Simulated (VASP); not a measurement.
All values below come from PBEsol GGA, VASP's PBE PAW potentials (set 64) (plane waves; VASP). For the alloy's cell: Settings: 520 eV cut-off, 8×8×8 Γ-centred mesh, tetrahedra with Blöchl corrections, potentials Zr_sv N Ti_sv.

| end member | E (eV/atom) | V (Å³/atom) | gap (eV) |
|---|---|---|---|
| TiN (rock salt) | -10.3905 | 9.30 | 0.00 |
| ZrN (rock salt) | -10.7758 | 11.81 | 0.00 |

An ordered cell with a fraction 0.50 of the second end member, with Zr and Ti in alternating layers along c and all atoms held on ideal rock-salt sites by symmetry, relaxes to

```yaml
crystal:
  lattice:
    - [4.41256, 0.00000, 0.00000]
    - [0.00000, 4.41256, 0.00000]
    - [0.00000, 0.00000, 4.40216]
  atoms:
    - { symbol: Zr, position: [0.00000, 0.00000, 0.00000] }
    - { symbol: Zr, position: [0.50000, 0.50000, 0.00000] }
    - { symbol: N, position: [0.50000, 0.50000, 0.50000] }
    - { symbol: N, position: [0.00000, 0.00000, 0.50000] }
    - { symbol: N, position: [0.00000, 0.50000, 0.00000] }
    - { symbol: N, position: [0.50000, 0.00000, 0.00000] }
    - { symbol: Ti, position: [0.50000, 0.00000, 0.50000] }
    - { symbol: Ti, position: [0.00000, 0.50000, 0.50000] }
```

**Question.** Estimate the mixing energy of this ordered cell and its gap, and work out from the lattice and the table how far its volume deviates from the linear mean.

**Answer.** Its energy is -10.4993 eV/atom, so the mixing energy is 84 meV/atom. The volume of 10.71 Å³/atom lies +1.5 % from the linear mean. The cell is without a gap at this level.
